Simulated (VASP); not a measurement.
# CdAu (Fm-3m) in VASP: single point with PBE

Aim: the single point of CdAu with PBE.

Everything below comes from runs of VASP 6.6.1. Logs are shortened: lines on timing, memory, paths and dates and some standing lists are left out, and cuts for length are marked.

### 1 The cell of the first run

The structure is cubic, space group Fm-3m (No. 225). Conventional cell: a = 5.106 Å, b = 5.106 Å, c = 5.106 Å, α = 90.00°, β = 90.00°, γ = 90.00°. Within 3.4 Å of Cd (site symmetry m-3m) lie 6 Au at 2.55 Å. Within 3.4 Å of Au (site symmetry m-3m) lie 6 Cd at 2.55 Å.

### 2 Single point, PBE

The input, INCAR:

```
  ALGO = Normal
  EDIFF = 1E-6
  ENCUT = 500
  GGA = PE
  GGA_COMPAT = F
  ISIF = 2
  ISMEAR = 1
  LASPH = T
  LCHARG = F
  LREAL = F
  LWAVE = F
  NBANDS = 18
  NELM = 120
  PREC = Accurate
  SIGMA = 0.0687
```

The input, KPOINTS:

```
k-points
0
Gamma
  6 6 6
```

The input, POSCAR:

```
CdAu
1.0
    0.0000000000      2.5528030000      2.5528030000
    2.5528030000      0.0000000000      2.5528030000
    2.5528030000      2.5528030000      0.0000000000
Cd Au
1 1
Direct
    0.0000000000      0.0000000000      0.0000000000
    0.5000000000      0.5000000000      0.5000000000
```

Potentials or basis: VASP PAW PBE potentials, release 64 (Cd, Au).

Launch:

```console
> cat potpaw_PBE.64/Cd/POTCAR potpaw_PBE.64/Au/POTCAR > POTCAR
> mpirun -np 1 vasp_std > vasp.out
```

OUTCAR:

```text
EDIFF = 1E-6
   ENCUT = 500
   GGA = PE
   ISIF = 2
   ISMEAR = 1
   LASPH = T
   LREAL = F
   NELM = 120
   PREC = Accurate

 ion  position               nearest neighbor table
   1  0.000  0.000  0.000-   2 2.55   2 2.55   2 2.55   2 2.55   2 2.55   2 2.55
   2  0.500  0.500  0.500-   1 2.55   1 2.55   1 2.55   1 2.55   1 2.55   1 2.55

  LATTYP: Found a face centered cubic cell.
 ALAT       =     5.1056060000

  Lattice vectors:

 A1 = (   0.0000000000,   2.5528030000,   2.5528030000)
 A2 = (   2.5528030000,   0.0000000000,   2.5528030000)
 A3 = (   2.5528030000,   2.5528030000,   0.0000000000)

Analysis of symmetry for initial positions (statically):
=====================================================================
 Subroutine PRICEL returns:
 Original cell was already a primitive cell.

 Routine SETGRP: Setting up the symmetry group for a
 face centered cubic supercell.

 Subroutine GETGRP returns: Found 48 space group operations
 (whereof 48 operations were pure point group operations)
 out of a pool of 48 trial point group operations.

The static configuration has the point symmetry O_h .

Analysis of symmetry for dynamics (positions and initial velocities):
=====================================================================
 Subroutine PRICEL returns:
 Original cell was already a primitive cell.

 Routine SETGRP: Setting up the symmetry group for a
 face centered cubic supercell.

 Subroutine GETGRP returns: Found 48 space group operations
 (whereof 48 operations were pure point group operations)
 out of a pool of 48 trial point group operations.

The dynamic configuration has the point symmetry O_h .

 Subroutine INISYM returns: Found 48 space group operations
 (whereof 48 operations are pure point group operations),
 and found     1 'primitive' translations

----------------------------------------------------------------------------------------

                                     Primitive cell

  volume of cell :      33.2722

  direct lattice vectors                    reciprocal lattice vectors
     0.000000000  2.552803000  2.552803000    -0.195863136  0.195863136  0.195863136
     2.552803000  0.000000000  2.552803000     0.195863136 -0.195863136  0.195863136
     2.552803000  2.552803000  0.000000000     0.195863136  0.195863136 -0.195863136

  length of vectors
     3.610208625  3.610208625  3.610208625     0.339244902  0.339244902  0.339244902

  position of ions in fractional coordinates (direct lattice)
     0.000000000  0.000000000  0.000000000
     0.500000000  0.500000000  0.500000000

  ion indices of the primitive-cell ions
   primitive index   ion index
                 1           1
                 2           2

----------------------------------------------------------------------------------------

 KPOINTS: k-points

Automatic generation of k-mesh.
 Grid dimensions read from file:
 generate k-points for:    6    6    6

 Generating k-lattice:

  Cartesian coordinates                     Fractional coordinates (reciprocal lattice)
    -0.032643856  0.032643856  0.032643856     0.166666667  0.000000000  0.000000000
     0.032643856 -0.032643856  0.032643856     0.000000000  0.166666667  0.000000000
     0.032643856  0.032643856 -0.032643856     0.000000000  0.000000000  0.166666667

  Length of vectors
     0.056540817  0.056540817  0.056540817

  Shift w.r.t. Gamma in fractional coordinates (k-lattice)
     0.000000000  0.000000000  0.000000000

 Subroutine IBZKPT returns following result:
 ===========================================

 Found     16 irreducible k-points:

 Following reciprocal coordinates:
            Coordinates               Weight
  0.000000  0.000000  0.000000      1.000000
  0.166667  0.000000  0.000000      8.000000
  0.333333  0.000000  0.000000      8.000000
  0.500000  0.000000  0.000000      4.000000
  0.166667  0.166667  0.000000      6.000000
  0.333333  0.166667  0.000000     24.000000
[... 8 lines left out ...]
 -0.333333  0.333333  0.166667     24.000000
 -0.333333  0.500000  0.166667     12.000000
   k-points           NKPTS =     16   k-points in BZ     NKDIM =     16   number of bands    NBANDS=     18
   number of dos      NEDOS =    301   number of ions     NIONS =      2
   total plane-waves  NPLWV =  21952
   dimension x,y,z NGX =    28 NGY =   28 NGZ =   28
   dimension x,y,z NGXF=    56 NGYF=   56 NGZF=   56
   ions per type =               1   1
   NGX,Y,Z   is equivalent  to a cutoff of  12.89, 12.89, 12.89 a.u.
   NGXF,Y,Z  is equivalent  to a cutoff of  25.79, 25.79, 25.79 a.u.
 SYSTEM =  unknown system
   PREC   = accura    normal or accurate (medium, high low for compatibility)
   ISTART =      0    job   : 0-new  1-cont  2-samecut
   ICHARG =      2    charge: 1-file 2-atom 10-const
   ISPIN  =      1    spin polarized calculation?
   LNONCOLLINEAR =      F non collinear calculations
   LSORBIT =      F    spin-orbit coupling
   LASPH  =      T    aspherical Exc in radial PAW
   ENCUT  =  500.0 eV  36.75 Ry    6.06 a.u.   6.58  6.58  6.58*2*pi/ulx,y,z
   NELM   =    120;   NELMIN=  2; NELMDL= -5     # of ELM steps
   EDIFF  = 0.1E-05   stopping-criterion for ELM
   LREAL  =      F    real-space projection
   EDIFFG = 0.1E-04   stopping-criterion for IOM
   NSW    =      0    number of steps for IOM
   IBRION =     -1    ionic relax: 0-MD 1-quasi-New 2-CG
   NFREE  =      0    steps in history (QN), initial steepest desc. (CG)
   ISIF   =      2    stress and relaxation
   ISYM   =      2    0-nonsym 1-usesym 2-fastsym
   POTIM  = 0.5000    time-step for ionic-motion
   TEBEG  =    0.0;   TEEND  =   0.0 temperature during run
   PSTRESS=    0.0 pullay stress
   NELECT =      23.0000    total number of electrons
   NUPDOWN=      -1.0000    fix difference up-down
   EMIN   =  10.00;   EMAX   =-10.00  energy-range for DOS
   EFERMI =   0.00;   METHOD = LEGACY
   ISMEAR =     1;   SIGMA  =   0.07  broadening in eV -4-tet -1-fermi 0-gaus
   EFERMI_NEDOS =   21; number of points for ismear=-14 and -15
   IALGO  =     38    algorithm
   IMIX   =      4    mixing-type and parameters
     AMIX     =   0.40;   BMIX     =  1.00
     AMIX_MAG =   1.60;   BMIX_MAG =  1.00
  volume/ion in A,a.u.               =      16.64       112.27
  Fermi-wavevector in a.u.,A,eV,Ry     =   1.447516  2.735409 28.508336  2.095304
  Thomas-Fermi vector in A             =   2.565462
   LORBIT       =      0    0 simple, 1 ext, 2 COOP (PROOUT), +10 PAW based schemes
   GGA     = PE    functional components
   LHFCALC =     F    Hartree Fock is set to
   AEXX    =    0.0000 exact exchange contribution
   IVDW    =     0    specifies the selected vdW correction
   LEPSILON=     F    determine dielectric tensor
   LRPA    =     F    only Hartree local field effects (RPA)
 non-spin polarized calculation
 Methfessel and Paxton  Order N= 1 SIGMA  =   0.07
  energy-cutoff  :      500.00
  volume of cell :       33.27
 maximum number of plane-waves:       869
 NGX is ok and might be reduce to    28
   NGX = 13   NGY = 13   NGZ = 13

 number of electron      23.0000006 magnetization

 Free energy of the ion-electron system (eV)
  ---------------------------------------------------
  ext. energy  EPLUGINS =         0.00000000
  ---------------------------------------------------
  free energy    TOTEN  =        -2.69021463 eV

  energy without entropy =       -2.69035469  energy(sigma->0) =       -2.69026132

 E-fermi :   7.5321     XC(G=0): -12.5639

 val. band max:        7.5193943582   @ k =   0.5000   0.5000   0.0000
 cond. band min:       7.5931758036   @ k =   0.5000   0.3333   0.0000
 fundamental gap:      0.0737814454
 Fermi energy:         7.5321214454

 k-point     1 :       0.0000    0.0000    0.0000
  band No.  band energies     occupation
      1      -3.0551      2.00000
      2      -2.9347      2.00000
      3      -2.9347      2.00000
      4      -2.3439      2.00000
      5      -2.3439      2.00000
      6      -2.3439      2.00000
[... 10 lines left out ...]
     17      21.4833      0.00000
     18      21.4833      0.00000

 k-point     2 :       0.1667    0.0000    0.0000
  band No.  band energies     occupation
      1      -2.7432      2.00000
      2      -2.7432      2.00000
      3      -2.4969      2.00000
      4      -2.2678      2.00000
      5      -2.1869      2.00000
      6      -2.1869      2.00000
[... 10 lines left out ...]
     17      20.4534      0.00000
     18      20.4534      0.00000

 k-point     3 :       0.3333    0.0000    0.0000
  band No.  band energies     occupation
      1      -2.2959      2.00000
      2      -2.2959      2.00000
      3      -2.1951      2.00000
      4      -1.8111      2.00000
      5      -1.8111      2.00000
      6      -0.8669      2.00000
[... 10 lines left out ...]
     17      18.9615      0.00000
     18      19.0565      0.00000

 k-point     4 :       0.5000    0.0000    0.0000
  band No.  band energies     occupation
      1      -2.1066      2.00000
      2      -2.0402      2.00000
      3      -2.0402      2.00000
      4      -1.5449      2.00000
      5      -1.5449      2.00000
      6       0.2603      2.00000
[... 10 lines left out ...]
     17      18.3481      0.00000
     18      19.0556      0.00000

 k-point     5 :       0.1667    0.1667    0.0000
  band No.  band energies     occupation
      1      -2.8545      2.00000
      2      -2.8217      2.00000
      3      -2.4719      2.00000
      4      -2.0542      2.00000
      5      -2.0542      2.00000
      6      -2.0030      2.00000
[... 10 lines left out ...]
     17      22.1582      0.00000
     18      22.1582      0.00000

 k-point     6 :       0.3333    0.1667    0.0000
  band No.  band energies     occupation
      1      -2.6133      2.00000
      2      -2.5087      2.00000
      3      -2.4273      2.00000
      4      -1.8391      2.00000
      5      -1.7487      2.00000
      6      -0.6748      2.00000
[... 10 lines left out ...]
     17      21.8077      0.00000
     18      22.0412      0.00000

 k-point     7 :       0.5000    0.1667    0.0000
  band No.  band energies     occupation
      1      -2.2679      2.00000
      2      -2.1787      2.00000
      3      -2.1489      2.00000
      4      -1.7731      2.00000
      5      -1.5548      2.00000
      6       0.6573      2.00000
[... 10 lines left out ...]
     17      21.2320      0.00000
     18      22.6027      0.00000

 k-point     8 :      -0.3333    0.1667    0.0000
  band No.  band energies     occupation
      1      -2.4706      2.00000
      2      -2.0996      2.00000
      3      -1.9916      2.00000
      4      -1.8108      2.00000
      5      -1.7150      2.00000
      6       0.4529      2.00000
[... 10 lines left out ...]
     17      20.6049      0.00000
     18      23.2731      0.00000

 k-point     9 :      -0.1667    0.1667    0.0000
  band No.  band energies     occupation
      1      -2.7507      2.00000
      2      -2.3258      2.00000
      3      -2.2680      2.00000
      4      -2.0490      2.00000
      5      -1.9624      2.00000
      6      -1.3188      2.00000
[... 10 lines left out ...]
     17      18.6206      0.00000
     18      22.9097      0.00000

 k-point    10 :       0.3333    0.3333    0.0000
  band No.  band energies     occupation
      1      -2.7243      2.00000
      2      -2.6915      2.00000
      3      -2.6796      2.00000
      4      -1.5662      2.00000
      5      -1.5662      2.00000
      6      -0.0912      2.00000
[... 10 lines left out ...]
     17      24.7563      0.00000
     18      24.8863      0.00000

 k-point    11 :       0.5000    0.3333    0.0000
  band No.  band energies     occupation
      1      -2.6465      2.00000
      2      -2.6215      2.00000
      3      -2.4734      2.00000
      4      -1.5564      2.00000
      5      -1.4681      2.00000
      6       0.1221      2.00000
[... 10 lines left out ...]
     17      23.5474      0.00000
     18      24.2174      0.00000

 k-point    12 :      -0.3333    0.3333    0.0000
  band No.  band energies     occupation
      1      -2.5822      2.00000
      2      -2.2151      2.00000
      3      -2.0930      2.00000
      4      -1.8118      2.00000
      5      -1.5687      2.00000
      6       0.7242      2.00000
[... 10 lines left out ...]
     17      22.7483      0.00000
     18      23.2558      0.00000

 k-point    13 :       0.5000    0.5000    0.0000
  band No.  band energies     occupation
      1      -2.8482      2.00000
      2      -2.8062      2.00000
      3      -2.6087      2.00000
      4      -1.4085      2.00000
      5      -1.4085      2.00000
      6      -0.1197      2.00000
[... 10 lines left out ...]
     17      23.8408      0.00000
     18      26.5133      0.00000

 k-point    14 :       0.5000    0.3333    0.1667
  band No.  band energies     occupation
      1      -2.6297      2.00000
      2      -2.3890      2.00000
      3      -2.2123      2.00000
      4      -1.7423      2.00000
      5      -1.5874      2.00000
      6       0.4250      2.00000
[... 10 lines left out ...]
     17      20.1290      0.00000
     18      24.6498      0.00000

 k-point    15 :      -0.3333    0.3333    0.1667
  band No.  band energies     occupation
      1      -2.5724      2.00000
      2      -2.1333      2.00000
      3      -2.0724      2.00000
      4      -2.0163      2.00000
      5      -1.4809      2.00000
      6       0.8757      2.00000
[... 10 lines left out ...]
     17      22.2513      0.00000
     18      23.1789      0.00000

 k-point    16 :      -0.3333    0.5000    0.1667
  band No.  band energies     occupation
      1      -2.7309      2.00000
      2      -2.4823      2.00000
      3      -2.2880      2.00000
      4      -1.7400      2.00000
      5      -1.4067      2.00000
      6       0.3267      2.00000
[... 10 lines left out ...]
     17      22.5094      0.00000
     18      23.4917      0.00000

------------------------ aborting loop because EDIFF is reached ----------------------------------------

  FORCE on cell =-STRESS in cart. coord.  units (eV):
  Direction    XX          YY          ZZ          XY          YZ          ZX
  --------------------------------------------------------------------------------------
  -------------------------------------------------------------------------------------
  Total       10.1956773     10.1956773     10.1956773      0.0000000     -0.0000000     -0.0000000
  in kB      490.9584792    490.9584792    490.9584792      0.0000000     -0.0000000     -0.0000000
  external PRESSURE =     490.9584792 kB  Pullay stress =       0.0000000 kB

 VOLUME and BASIS-vectors are now :
 -----------------------------------------------------------------------------
  energy-cutoff  :      500.00
  volume of cell :       33.27
      direct lattice vectors                 reciprocal lattice vectors
     0.000000000  2.552803000  2.552803000    -0.195863136  0.195863136  0.195863136
     2.552803000  0.000000000  2.552803000     0.195863136 -0.195863136  0.195863136
     2.552803000  2.552803000  0.000000000     0.195863136  0.195863136 -0.195863136

 POSITION                                       TOTAL-FORCE (eV/Angst)
 -----------------------------------------------------------------------------------
      0.00000      0.00000      0.00000        -0.000000      0.000000     -0.000000
      2.55280      2.55280      2.55280         0.000000     -0.000000      0.000000
 -----------------------------------------------------------------------------------
    total drift:                                0.000000      0.000000      0.000000

  FREE ENERGIE OF THE ION-ELECTRON SYSTEM (eV)
  ---------------------------------------------------
  free  energy   TOTEN  =        -2.6902146267 eV

  energy  without entropy=       -2.6903546934  energy(sigma->0) =       -2.69026132
```

Run time: 21 s. Hardware: 1 thread of AMD EPYC 7R43 (Zen 3), shared host; peak memory 0.12 GiB.

Results:

```
Free energy : -2.6902 eV
Pressure    : 49.1 GPa
```

Caveat: spin-orbit coupling is left out, which moves the levels of the heavy elements.
